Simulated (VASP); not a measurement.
# SiCCl2 in VASP: notebook

Runs on SiCCl2. Level: PBE+D3(BJ). Tasks: single point.

Everything below comes from runs of VASP 6.6.1. Logs are shortened: lines on timing, memory, paths and dates and some standing lists are left out, and cuts for length are marked.

## 1. The cell of the first run

The cell holds a slab with vacuum, 8 atoms: a = 3.250 Å, b = 3.250 Å, c = 26.339 Å, α = 90.00°, β = 90.00°, γ = 120.00°.

The cell was built by a generator and needn't be a form met in nature.

## 2. Single point, PBE+D3(BJ) (upper layer slid by (1/6, 2/6) of the cell)

INCAR

```
SYSTEM = SiCCl2
  PREC = Accurate
  ENCUT = 520
  EDIFF = 1E-6
  ISMEAR = 0
  SIGMA = 0.05
  LREAL = .FALSE.
  LASPH = .TRUE.
  NELM = 100
  ALGO = Fast
  ISIF = 2
  LWAVE = .FALSE.
  LCHARG = .FALSE.
  LDIPOL = .TRUE.
  IDIPOL = 3
  DIPOL = 0.5 0.5 0.401
  GGA = PE
  IVDW = 12
  NBANDS = 32
```

KPOINTS

```
regular mesh
0
G
  9 9 1
  0 0 0
```

POSCAR

```
SiCCl2
1.0
    3.2496470924      0.0000000000      0.0000000000
   -1.6248235462      2.8142769353      0.0000000000
    0.0000000000      0.0000000000     26.3389905472
C Si Cl
2 2 4
Direct
    0.3333333333      0.6666666667      0.2691240042
    0.1666666667      1.3333333333      0.5568911173
    0.6666666667      0.3333333333      0.2483424511
    0.5000000000      1.0000000000      0.5361095643
    0.3333333333      0.6666666667      0.3386422596
    0.6666666667      0.3333333333      0.1708493722
    0.1666666667      1.3333333333      0.6264093727
    0.5000000000      1.0000000000      0.4586164854
```

Potentials or basis: VASP PAW PBE potentials, release 64 (C, Si, Cl).

On the command line:

```sh
cat potpaw_PBE.64/C/POTCAR potpaw_PBE.64/Si/POTCAR potpaw_PBE.64/Cl/POTCAR > POTCAR
mpirun -np 1 vasp_std > vasp.out
```

OUTCAR:

```text
SYSTEM = SiCCl2
   PREC = Accurate
   ENCUT = 520
   EDIFF = 1E-6
   ISMEAR = 0
   LREAL = .FALSE.
   LASPH = .TRUE.
   NELM = 100
   ISIF = 2
   GGA = PE
   IVDW = 12
 IVDW          = 12

 ion  position               nearest neighbor table
   1  0.333  0.667  0.269-   5 1.83   3 1.95   3 1.95   3 1.95
   2  0.167  0.333  0.557-   7 1.83   4 1.95   4 1.95   4 1.95
   3  0.667  0.333  0.248-   1 1.95   1 1.95   1 1.95   6 2.04
   4  0.500  0.000  0.536-   2 1.95   2 1.95   2 1.95   8 2.04
   5  0.333  0.667  0.339-   1 1.83
   6  0.667  0.333  0.171-   3 2.04
   7  0.167  0.333  0.626-   2 1.83
   8  0.500  0.000  0.459-   4 2.04

  LATTYP: Found a hexagonal cell.
 ALAT       =     3.2496470924
 C/A-ratio  =     8.1051849011

  Lattice vectors:

 A1 = (   3.2496470924,   0.0000000000,   0.0000000000)
 A2 = (  -1.6248235462,   2.8142769353,   0.0000000000)
 A3 = (   0.0000000000,   0.0000000000,  26.3389905472)

Analysis of symmetry for initial positions (statically):
=====================================================================
 Subroutine PRICEL returns:
 Original cell was already a primitive cell.

 Routine SETGRP: Setting up the symmetry group for a
 hexagonal supercell.

 Subroutine GETGRP returns: Found  2 space group operations
 (whereof  2 operations were pure point group operations)
 out of a pool of 24 trial point group operations.

The static configuration has the point symmetry C_1h.

Analysis of symmetry for dynamics (positions and initial velocities):
=====================================================================
 Subroutine PRICEL returns:
 Original cell was already a primitive cell.

 Routine SETGRP: Setting up the symmetry group for a
 hexagonal supercell.

 Subroutine GETGRP returns: Found  2 space group operations
 (whereof  2 operations were pure point group operations)
 out of a pool of 24 trial point group operations.

The dynamic configuration has the point symmetry C_1h.

 Subroutine INISYM returns: Found  2 space group operations
 (whereof  2 operations are pure point group operations),
 and found     1 'primitive' translations

----------------------------------------------------------------------------------------

                                     Primitive cell

  volume of cell :     240.8808

  direct lattice vectors                    reciprocal lattice vectors
     3.249647092  0.000000000  0.000000000     0.307725723  0.177665529  0.000000000
    -1.624823546  2.814276935  0.000000000     0.000000000  0.355331058  0.000000000
     0.000000000  0.000000000 26.338990547     0.000000000  0.000000000  0.037966527

  length of vectors
     3.249647092  3.249647092 26.338990547     0.355331058  0.355331058  0.037966527

  position of ions in fractional coordinates (direct lattice)
     0.333333333  0.666666667  0.269124004
     0.166666667  0.333333333  0.556891117
     0.666666667  0.333333333  0.248342451
     0.500000000  0.000000000  0.536109564
     0.333333333  0.666666667  0.338642260
     0.666666667  0.333333333  0.170849372
     0.166666667  0.333333333  0.626409373
     0.500000000  0.000000000  0.458616485

  ion indices of the primitive-cell ions
   primitive index   ion index
                 1           1
                 2           2
                 3           3
                 4           4
                 5           5
                 6           6
                 7           7
                 8           8

----------------------------------------------------------------------------------------

 KPOINTS: regular mesh

Automatic generation of k-mesh.
 Grid dimensions read from file:
 generate k-points for:    9    9    1

 Generating k-lattice:

  Cartesian coordinates                     Fractional coordinates (reciprocal lattice)
     0.034191747  0.019740614  0.000000000     0.111111111  0.000000000  0.000000000
     0.000000000  0.039481229  0.000000000     0.000000000  0.111111111  0.000000000
     0.000000000  0.000000000  0.037966527     0.000000000  0.000000000  1.000000000

  Length of vectors
     0.039481229  0.039481229  0.037966527

  Shift w.r.t. Gamma in fractional coordinates (k-lattice)
     0.000000000  0.000000000  0.000000000

 Subroutine IBZKPT returns following result:
 ===========================================

 Found     25 irreducible k-points:

 Following reciprocal coordinates:
            Coordinates               Weight
  0.000000  0.000000  0.000000      1.000000
  0.111111  0.000000  0.000000      4.000000
  0.000000  0.111111  0.000000      2.000000
  0.222222 -0.000000  0.000000      4.000000
  0.000000  0.222222  0.000000      2.000000
  0.333333 -0.000000  0.000000      4.000000
[... 16 lines left out ...]
 -0.222222 -0.444444  0.000000      4.000000
  0.444444  0.333333  0.000000      4.000000
   k-points           NKPTS =     25   k-points in BZ     NKDIM =     25   number of bands    NBANDS=     32
   number of dos      NEDOS =    301   number of ions     NIONS =      8
   total plane-waves  NPLWV = 112896
   dimension x,y,z NGX =    24 NGY =   24 NGZ =  196
   dimension x,y,z NGXF=    48 NGYF=   48 NGZF=  392
   ions per type =               2   2   4
   NGX,Y,Z   is equivalent  to a cutoff of  12.28, 12.28, 12.37 a.u.
   NGXF,Y,Z  is equivalent  to a cutoff of  24.56, 24.56, 24.74 a.u.
 SYSTEM =  SiCCl2
   PREC   = accura    normal or accurate (medium, high low for compatibility)
   ISTART =      0    job   : 0-new  1-cont  2-samecut
   ICHARG =      2    charge: 1-file 2-atom 10-const
   ISPIN  =      1    spin polarized calculation?
   LNONCOLLINEAR =      F non collinear calculations
   LSORBIT =      F    spin-orbit coupling
   LASPH  =      T    aspherical Exc in radial PAW
   ENCUT  =  520.0 eV  38.22 Ry    6.18 a.u.   6.04  6.04 48.97*2*pi/ulx,y,z
   NELM   =    100;   NELMIN=  2; NELMDL= -5     # of ELM steps
   EDIFF  = 0.1E-05   stopping-criterion for ELM
   LREAL  =      F    real-space projection
   EDIFFG = 0.1E-04   stopping-criterion for IOM
   NSW    =      0    number of steps for IOM
   IBRION =     -1    ionic relax: 0-MD 1-quasi-New 2-CG
   NFREE  =      0    steps in history (QN), initial steepest desc. (CG)
   ISIF   =      2    stress and relaxation
   ISYM   =      2    0-nonsym 1-usesym 2-fastsym
   POTIM  = 0.5000    time-step for ionic-motion
   TEBEG  =    0.0;   TEEND  =   0.0 temperature during run
   PSTRESS=    0.0 pullay stress
   NELECT =      44.0000    total number of electrons
   NUPDOWN=      -1.0000    fix difference up-down
   EMIN   =  10.00;   EMAX   =-10.00  energy-range for DOS
   EFERMI =   0.00;   METHOD = LEGACY
   ISMEAR =     0;   SIGMA  =   0.05  broadening in eV -4-tet -1-fermi 0-gaus
   EFERMI_NEDOS =   21; number of points for ismear=-14 and -15
   IALGO  =     68    algorithm
   IMIX   =      4    mixing-type and parameters
     AMIX     =   0.40;   BMIX     =  1.00
     AMIX_MAG =   1.60;   BMIX_MAG =  1.00
  volume/ion in A,a.u.               =      30.11       203.19
  Fermi-wavevector in a.u.,A,eV,Ry     =   0.928877  1.755324 11.739283  0.862813
  Thomas-Fermi vector in A             =   2.055100
   LORBIT       =      0    0 simple, 1 ext, 2 COOP (PROOUT), +10 PAW based schemes
   GGA     = PE    functional components
   LHFCALC =     F    Hartree Fock is set to
   AEXX    =    0.0000 exact exchange contribution
   IVDW    =    12    specifies the selected vdW correction
   LEPSILON=     F    determine dielectric tensor
   LRPA    =     F    only Hartree local field effects (RPA)
 non-spin polarized calculation
 RMM-DIIS sequential band-by-band and
 Gauss-broadening in eV      SIGMA  =   0.05
  energy-cutoff  :      520.00
  volume of cell :      240.88
 maximum number of plane-waves:      6546
   NGX = 13   NGY = 13   NGZ = 97

 dipolmoment           0.000000      0.000000      0.000010 electrons x Angstroem

 number of electron      43.9999997 magnetization

 dipolmoment           0.000000      0.000000     -0.020575 electrons x Angstroem

 Free energy of the ion-electron system (eV)
  ---------------------------------------------------
  ext. energy  EPLUGINS =         0.00000000
  ---------------------------------------------------
  free energy    TOTEN  =       -38.78652520 eV

  energy without entropy =      -38.78652520  energy(sigma->0) =      -38.78652520

 E-fermi :   0.3896     XC(G=0):  -5.7244

 val. band max:        0.0999399971   @ k =   0.0000   0.0000   0.0000
 cond. band min:       2.1113514731   @ k =   0.0000   0.0000   0.0000
 fundamental gap:      2.0114114760
 Fermi energy:         0.3896025976

 k-point     1 :       0.0000    0.0000    0.0000
  band No.  band energies     occupation
      1     -17.2248      2.00000
      2     -17.0124      2.00000
      3     -16.2753      2.00000
      4     -16.0368      2.00000
      5     -12.7576      2.00000
      6     -12.5233      2.00000
[... 24 lines left out ...]
     31       5.8181      0.00000
     32       5.8192      0.00000

 k-point     2 :       0.1111    0.0000    0.0000
  band No.  band energies     occupation
      1     -17.1156      2.00000
      2     -16.9038      2.00000
      3     -16.1898      2.00000
      4     -15.9517      2.00000
      5     -12.6246      2.00000
      6     -12.3917      2.00000
[... 24 lines left out ...]
     31       6.0650      0.00000
     32       6.2867      0.00000
[... 733 lines left out ...]
     31       7.9882      0.00000
     32       8.3083      0.00000

 k-point    24 :       0.4444    0.3333    0.0000
  band No.  band energies     occupation
      1     -16.0459      2.00000
      2     -15.8421      2.00000
      3     -15.3899      2.00000
      4     -15.1544      2.00000
      5     -10.8129      2.00000
      6     -10.5966      2.00000
[... 24 lines left out ...]
     31       8.0521      0.00000
     32       8.2677      0.00000

 [... further k-points ...]

------------------------ aborting loop because EDIFF is reached ----------------------------------------

 vacuum level on the upper side and lower side of the slab       (xc-potential included)        -0.318         0.067

 Edisp (eV)   -1.65147

 E8    (eV) :    -0.6110

  FORCE on cell =-STRESS in cart. coord.  units (eV):
  Direction    XX          YY          ZZ          XY          YZ          ZX
  --------------------------------------------------------------------------------------
  -------------------------------------------------------------------------------------
  Total      -0.21659    -0.18148    -0.56799     0.00000     0.07610     0.00000
  in kB      -1.44063    -1.20707    -3.77792     0.00000     0.50619     0.00000
  external pressure =       -2.14 kB  Pullay stress =        0.00 kB

 VOLUME and BASIS-vectors are now :
 -----------------------------------------------------------------------------
  energy-cutoff  :      520.00
  volume of cell :      240.88
      direct lattice vectors                 reciprocal lattice vectors
     3.249647092  0.000000000  0.000000000     0.307725723  0.177665529  0.000000000
    -1.624823546  2.814276935  0.000000000     0.000000000  0.355331058  0.000000000
     0.000000000  0.000000000 26.338990547     0.000000000  0.000000000  0.037966527

 POSITION                                       TOTAL-FORCE (eV/Angst)
 -----------------------------------------------------------------------------------
     -0.00000      1.87618      7.08845         0.000000     -0.002475      0.078716
      0.00000      0.93809     14.66795         0.000000      0.001471      0.082649
      1.62482      0.93809      6.54109         0.000000      0.000325     -0.055396
      1.62482      0.00000     14.12058        -0.000000     -0.007218     -0.064171
     -0.00000      1.87618      8.91950         0.000000     -0.024935     -0.083584
      1.62482      0.93809      4.50000         0.000000     -0.000138      0.054549
      0.00000      0.93809     16.49899         0.000000     -0.000685     -0.077063
      1.62482      0.00000     12.07950        -0.000000      0.033656      0.064299
 -----------------------------------------------------------------------------------
    total drift:                               -0.000000     -0.000011     -0.000545

  FREE ENERGIE OF THE ION-ELECTRON SYSTEM (eV)
  ---------------------------------------------------
  free  energy   TOTEN  =       -40.4379953321 eV

  energy  without entropy=      -40.4379953321  energy(sigma->0) =      -40.43799533

 vacuum level on the upper side and lower side of the slab         5.205         5.599
```

It took 3 min on 1 thread of Intel Xeon Platinum 8488C (Sapphire Rapids), shared host; peak memory 0.42 GiB.

Results:

| Quantity | Value |
| --- | --- |
| Free energy | -40.4380 eV |
| Largest force | 0.087 eV/Å |
| Band gap on the k mesh | 2.01 eV, direct |
| Dispersion energy per atom | -0.206 eV |

Forces on the atoms (eV/Å):
```
C    0.000 -0.002  0.079
C    0.000  0.001  0.083
Si   0.000  0.000 -0.055
Si   0.000 -0.007 -0.064
Cl   0.000 -0.025 -0.084
Cl   0.000  0.000  0.055
Cl   0.000 -0.001 -0.077
Cl   0.000  0.034  0.064
```

## 3. Single point, PBE+D3(BJ) (upper layer slid by (4/6, 2/6) of the cell)

INCAR

```
SYSTEM = SiCCl2
PREC = Accurate ; ENCUT = 520
EDIFF = 1E-6 ; ISMEAR = 0
SIGMA = 0.05 ; LREAL = .FALSE.
LASPH = .TRUE. ; NELM = 100
ALGO = Fast ; ISIF = 2
LWAVE = .FALSE. ; LCHARG = .FALSE.
LDIPOL = .TRUE. ; IDIPOL = 3
DIPOL = 0.5 0.5 0.401 ; GGA = PE
IVDW = 12 ; NBANDS = 32
```

KPOINTS is that of step 2.

POSCAR

```
SiCCl2
1.0
    3.2496470924      0.0000000000      0.0000000000
   -1.6248235462      2.8142769353      0.0000000000
    0.0000000000      0.0000000000     26.3389905472
C Si Cl
2 2 4
Direct
    0.3333333333      0.6666666667      0.2691240042
    0.6666666667      1.3333333333      0.5568911173
    0.6666666667      0.3333333333      0.2483424511
    1.0000000000      1.0000000000      0.5361095643
    0.3333333333      0.6666666667      0.3386422596
    0.6666666667      0.3333333333      0.1708493722
    0.6666666667      1.3333333333      0.6264093727
    1.0000000000      1.0000000000      0.4586164854
```

Potentials or basis: VASP PAW PBE potentials, release 64 (C, Si, Cl).

On the command line:

```sh
cat potpaw_PBE.64/C/POTCAR potpaw_PBE.64/Si/POTCAR potpaw_PBE.64/Cl/POTCAR > POTCAR
mpirun -np 1 vasp_std > vasp.out
```

Wall time 92 s (1 thread of Intel Xeon Platinum 8488C (Sapphire Rapids), shared host); peak memory 0.36 GiB.

Results (log left out):

| Item | Value |
| --- | --- |
| Free energy | -40.4510 eV |
| Largest force | 0.085 eV/Å |
| Band gap on the k mesh | 2.04 eV, direct |
| Dispersion energy per atom | -0.207 eV |

Forces on the atoms (eV/Å):
```
C    0.000  0.000  0.085
C    0.000  0.000  0.083
Si   0.000  0.000 -0.054
Si   0.000  0.000 -0.066
Cl   0.000  0.000 -0.048
Cl   0.000  0.000  0.055
Cl   0.000  0.000 -0.077
Cl   0.000  0.000  0.023
```

Levels at points of the mesh, in eV from the valence-band top:
```
           k point  band 18  band 19  band 20  band 21  band 22  band 23  band 24  band 25  band 26  band 27
(0.00, 0.00, 0.00)    -1.25    -0.18    -0.18     0.00     0.00     2.04     2.35     3.02     3.40     5.05
```
